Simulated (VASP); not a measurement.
# Ti4Be3Al6Ni3 in VASP: a series of runs, part 2 of 2

VASP 6.6.1. Earlier steps stand in the parts before.

## 3. Single point, PBE

INCAR

```
PREC = Accurate
ENCUT = 520
EDIFF = 1E-6
ISMEAR = -1
SIGMA = 0.181
LREAL = Auto
LASPH = True
NELM = 80
ALGO = Normal
ISIF = 2
LWAVE = False
LCHARG = False
GGA = PE
NBANDS = 65
ISYM = 0
```

KPOINTS

```
Automatic mesh
0
Gamma
  1 1 1
  0.25 0.25 0.25
```

POSCAR

```
Ti4Be3Al6Ni3
1.0
    5.9660070000     -0.0851050000      0.0886860000
   -0.0851050000      6.3201460000     -0.0851570000
    0.0886860000     -0.0851570000      6.0902670000
Al Ti Be Ni
6 4 3 3
Direct
    0.2314645740      0.8750689276      0.4238828244
    1.0132262406      0.2169158417      0.5652050920
    0.1299087744      0.7911012121      0.8624925174
    0.8902555939      0.6078951926      0.5110932449
    0.0288164845      0.4527312568      0.9654663116
    0.6876587353      0.2362200357      0.9276737928
    0.6802365129      0.9671199539      0.4854536884
    0.9384400256      0.0305707441      0.1423444688
    0.4569381074      0.5724469005      0.6925123066
    0.6411496975      0.6070553984      0.2077539481
    0.2691613949      0.1120671904      0.8145898133
    0.3902158759      0.2944392641      0.1492750448
    0.7604534432      0.8362816478      0.8255777066
    0.4369919400      0.9557863166      0.1157141104
    0.4015578435      0.2491475971      0.4642085647
    0.1977899353      0.5986131117      0.1970754153
```

Potentials or basis: VASP PAW PBE potentials, release 64 (Al, Ti_sv, Be, Ni).

Command:

```bash
> cat potpaw_PBE.64/Al/POTCAR potpaw_PBE.64/Ti_sv/POTCAR potpaw_PBE.64/Be/POTCAR potpaw_PBE.64/Ni/POTCAR > POTCAR
> mpirun -np 1 vasp_std > vasp.out
```

OUTCAR:

```text
PREC = Accurate
   ENCUT = 520
   EDIFF = 1E-6
   ISMEAR = -1
   LREAL = Auto
   LASPH = True
   NELM = 80
   ISIF = 2
   GGA = PE
   ISYM = 0

 ion  position               nearest neighbor table
   1  0.231  0.875  0.424-  16 2.21  14 2.27  15 2.56   4 2.66   2 2.66   8 2.71   7 2.76   3 2.78
                            11 2.79   9 2.93
   2  0.013  0.217  0.565-  11 2.31  15 2.38   7 2.55   4 2.63   1 2.66   5 2.82   8 2.84   6 2.90

   3  0.130  0.791  0.862-  11 2.19  13 2.25   5 2.30  16 2.45   8 2.52   9 2.60  14 2.61   1 2.78
[... 250 lines left out ...]
  Total       10.4363703      8.2767489     10.4596250      1.4719266      2.3519157      8.7528949
  in kB       72.8567437     57.7803350     73.0190862     10.2755818     16.4188230     61.1043309
  external PRESSURE =      67.8853883 kB  Pullay stress =       0.0000000 kB

 VOLUME and BASIS-vectors are now :
 -----------------------------------------------------------------------------
  energy-cutoff  :      520.00
  volume of cell :      229.50
      direct lattice vectors                 reciprocal lattice vectors
     5.966007000 -0.085105000  0.088686000     0.167683879  0.002225494 -0.002410682
    -0.085105000  6.320146000 -0.085157000     0.002225494  0.158283544  0.002180788
     0.088686000 -0.085157000  6.090267000    -0.002410682  0.002180788  0.164262011

 POSITION                                       TOTAL-FORCE (eV/Angst)
 -----------------------------------------------------------------------------------
      1.34404      5.47477      2.52757         0.391793      0.842363      1.869809
      0.11057      1.32168      3.42495        -0.028693      0.835350      0.072435
      0.78420      4.91537      5.19696         0.960061      0.926130     -0.336022
      5.30486      3.72270      3.13988         1.465117     -0.251642      1.589216
      0.21901      2.77666      5.84395        -1.894374     -3.751157     -2.816141
      4.16475      1.35542      5.69065        -2.236863     -0.352859     -2.493566
[... 8 lines left out ...]
      2.41566      1.50094      2.84155        -0.031087     -0.240583      1.247482
      1.14655      3.74971      1.16681         2.300626      0.798066      2.852301
 -----------------------------------------------------------------------------------
    total drift:                               -0.003375     -0.005395      0.002286

  FREE ENERGIE OF THE ION-ELECTRON SYSTEM (eV)
  ---------------------------------------------------
  free  energy   TOTEN  =       -79.7001126978 eV

  energy  without entropy=      -78.5517834142  energy(sigma->0) =      -79.12594806
```

stdout:

```text
POSCAR found type information on POSCAR AlTiBeNi
 POSCAR found :  4 types and      16 ions
 scaLAPACK will be used
 LDA part: xc-table for (Slater+PW92), standard interpolation
 POSCAR, INCAR and KPOINTS ok, starting setup
 FFT: planning ... GRIDC
 FFT: planning ... GRID_SOFT
 FFT: planning ... GRID
 WAVECAR not read
 entering main loop
```

Wall time 81 s (1 thread of Intel Xeon 8259CL, shared host); peak memory 0.32 GiB.

Results:

```
Free energy   : -79.7001 eV
Pressure      : 6.8 GPa
Largest force : 5.059 eV/Å
```

Forces on the atoms (eV/Å):
```
Al   0.392  0.842  1.870
Al  -0.029  0.835  0.072
Al   0.960  0.926 -0.336
Al   1.465 -0.252  1.589
Al  -1.894 -3.751 -2.816
Al  -2.237 -0.353 -2.494
Ti  -2.028 -0.312  0.179
Ti   1.768  0.038  0.615
Ti   0.440 -0.305  0.117
Ti  -0.874  0.304 -1.979
Be   1.708  1.242  0.389
Be  -1.606  0.153 -1.302
Be  -1.000 -0.114  1.660
Ni   0.666  0.188 -1.663
Ni  -0.031 -0.241  1.247
Ni   2.301  0.798  2.852
```

Stress tensor (GPa, compression positive):
```
7.29 1.03 6.11
1.03 5.78 1.64
6.11 1.64 7.30
```

Caveat: the k points lie up to 1.05 Å⁻¹ apart; the atoms stand as in a frame of molecular dynamics. Spin polarisation is off, so any magnetic state and its effect on volume and gap are missing.

## 4. Single point, PBE

INCAR

```
PREC     = Accurate       # precision mode
ENCUT    = 520            # plane-wave cutoff, eV
EDIFF    = 1E-6           # SCF threshold, eV
ISMEAR   = -1             # smearing method
SIGMA    = 0.181          # smearing width, eV
LREAL    = Auto         
LASPH    = T              # aspherical terms in the spheres
NELM     = 100            # most SCF steps
ALGO     = Normal         # electronic algorithm
ISIF     = 2              # what is computed and relaxed
LWAVE    = F              # write WAVECAR
LCHARG   = F              # write CHGCAR
GGA      = PE             # functional
ISYM     = 0            
NBANDS   = 65             # bands
```

KPOINTS is that of step 3.

POSCAR

```
Ti4Be3Al6Ni3
1.0
    5.9660070000     -0.0851050000      0.0886860000
   -0.0851050000      6.3201460000     -0.0851570000
    0.0886860000     -0.0851570000      6.0902670000
Al Ti Be Ni
6 4 3 3
Direct
    0.2596095257      0.8732852628      0.3809586054
    1.0015474382      0.1295802983      0.6855186207
    0.1711188741      0.8176563629      0.9829200123
    0.9241182146      0.6623609095      0.5652920176
    0.0623080227      0.4209753348      0.9462035322
    0.6779064546      0.3107441484      0.8861063444
    0.5592352027      0.9895715825      0.5849215829
    0.9412520854      0.1156064905      0.1868858655
    0.4334821725      0.5924544752      0.7117827257
    0.6840233161      0.5966154461      0.1983973264
    0.3033889523      0.1330124995      0.8883297880
    0.4111746541      0.3177504158      0.1522482080
    0.7772356168      0.7809630462      0.8750054065
    0.5274178183      0.9648810367      0.0758496791
    0.3136540096      0.2692966434      0.4644078453
    0.1356920651      0.5326104936      0.2669305837
```

Command:

```bash
> cat potpaw_PBE.64/Al/POTCAR potpaw_PBE.64/Ti_sv/POTCAR potpaw_PBE.64/Be/POTCAR potpaw_PBE.64/Ni/POTCAR > POTCAR
> mpirun -np 1 vasp_std > vasp.out
```

Run time: 2.1 min. Hardware: 1 thread of Intel Xeon 8259CL, shared host; peak memory 0.32 GiB.

It converged, with:

```
Free energy   : -80.4154 eV
Pressure      : 6.5 GPa
Largest force : 3.728 eV/Å
```

Forces on the atoms (eV/Å):
```
Al  -0.930 -0.668 -0.742
Al  -0.891 -1.664 -1.834
Al  -0.643 -1.189 -0.681
Al  -0.190 -0.762 -0.185
Al   0.902  1.635 -1.578
Al  -1.092 -1.054 -0.637
Ti   3.433  0.930  1.115
Ti  -0.639 -0.483  0.824
Ti   0.323 -0.168 -0.905
Ti  -0.377  1.024  1.346
Be   0.554  1.010 -0.721
Be  -0.626 -0.326 -0.236
Be  -0.522  1.158  0.847
Ni   0.646  0.223  0.024
Ni  -0.341 -0.561  1.852
Ni   0.391  0.895  1.513
```

Stress tensor (GPa, compression positive):
```
6.09 1.69 3.85
1.69 4.11 2.99
3.85 2.99 9.24
```

Levels at points of the mesh, in eV from the Fermi level:
```csv
k point,band 47,band 48,band 49,band 50,band 51,band 52,band 53,band 54,band 55,band 56
"(0.25, 0.25, 0.25)",-0.71,-0.60,-0.45,-0.29,0.00,0.07,0.25,0.34,0.54,0.76
```

Caveat: the k points lie up to 1.05 Å⁻¹ apart; the atoms stand as in a frame of molecular dynamics. Spin polarisation is off, so any magnetic state and its effect on volume and gap are missing.

## 5. Single point, PBE

INCAR

```
  PREC = Accurate
  ENCUT = 520
  EDIFF = 1E-6
  ISMEAR = -1
  SIGMA = 0.181
  LREAL = Auto
  LASPH = T
  NELM = 60
  ALGO = Normal
  ISIF = 2
  LWAVE = F
  LCHARG = F
  GGA = PE
  ISYM = 0
  NBANDS = 65
```

KPOINTS is that of step 4.

POSCAR

```
Ti4Be3Al6Ni3
1.0
    5.9660070000     -0.0851050000      0.0886860000
   -0.0851050000      6.3201460000     -0.0851570000
    0.0886860000     -0.0851570000      6.0902670000
Al Ti Be Ni
6 4 3 3
Direct
    0.1786062615      0.8078667364      0.3229967804
    0.9296139889      0.1157403017      0.6352244246
    0.2338127300      0.7837734577      0.9599334283
    0.8473205369      0.6009911501      0.5827424535
    0.0665457457      0.4343781805      0.8779330474
    0.5861552743      0.2993481082      0.8261681828
    0.4951561285      0.9646404144      0.5831111292
    0.9059581616      0.1009637438      0.1690998053
    0.3851908938      0.5922283843      0.5746231410
    0.6040906636      0.5867535932      0.2106255425
    0.2753848244      0.1104989895      0.8776157078
    0.3505743049      0.3146747975      0.1421378946
    0.7506492280      0.8167331303      0.8568717046
    0.5546976436      0.9926878874      0.1229357280
    0.2821039697      0.2115854005      0.4943476707
    0.0757603863      0.4712144911      0.2618081156
```

Command:

```bash
> cat potpaw_PBE.64/Al/POTCAR potpaw_PBE.64/Ti_sv/POTCAR potpaw_PBE.64/Be/POTCAR potpaw_PBE.64/Ni/POTCAR > POTCAR
> mpirun -np 1 vasp_std > vasp.out
```

It took 2.2 min on 1 thread of Intel Xeon 8259CL, shared host; peak memory 0.32 GiB.

Results (log left out):

```yaml
Free_energy: -79.6000 eV
Pressure: 7.9 GPa
Largest_force: 3.414 eV/Å
```

Forces on the atoms (eV/Å):
```
Al  -0.769  2.152  2.536
Al   0.072 -1.201 -0.150
Al   0.225 -0.489 -2.800
Al   0.211 -0.241 -1.558
Al  -0.401 -1.073  0.581
Al   1.278  0.954  0.652
Ti   2.616 -1.464 -1.012
Ti   1.459  0.391 -0.636
Ti  -0.021 -1.745  1.863
Ti   1.103  1.133 -0.906
Be  -1.544  0.900 -0.497
Be  -0.493 -1.365  0.444
Be  -0.392  0.357  1.650
Ni  -1.770  0.469 -0.671
Ni  -0.890  1.468 -0.164
Ni  -0.686 -0.246  0.668
```

Stress tensor (GPa, compression positive):
```
 3.43  0.16  1.14
 0.16 11.06  0.53
 1.14  0.53  9.07
```

Levels at points of the mesh, in eV from the Fermi level:
```tsv
k point	band 49	band 50	band 51	band 52	band 53	band 54
(0.25, 0.25, 0.25)	-0.40	-0.28	-0.06	0.08	0.26	0.42
```

Caveat: the k points lie up to 1.05 Å⁻¹ apart; the atoms stand as in a frame of molecular dynamics. Spin polarisation is off, so any magnetic state and its effect on volume and gap are missing.

## 6. Summary

```tsv
cell	cutoff (eV)	smearing	mended	pressure (GPa)	largest force (eV/Å)
as given, atomic positions A	400	fermi-dirac 0.05 eV	yes	-2.4	1.14
as given, atomic positions B	520	fermi-dirac 0.181 eV	-	6.8	5.06
as given, atomic positions C	520	fermi-dirac 0.181 eV	-	6.5	3.73
as given, atomic positions D	520	fermi-dirac 0.181 eV	-	7.9	3.41
```

Alike in all rows: task single point; level PBE; potentials or basis VASP PAW PBE potentials, release 64 (Al, Ti_sv, Be, Ni); no spin polarisation; k mesh 1 × 1 × 1, shifted.

Caveats: some runs use coarse meshes; the atoms stand as in a frame of molecular dynamics.

Absolute energies hang on the potentials; compare differences alone.
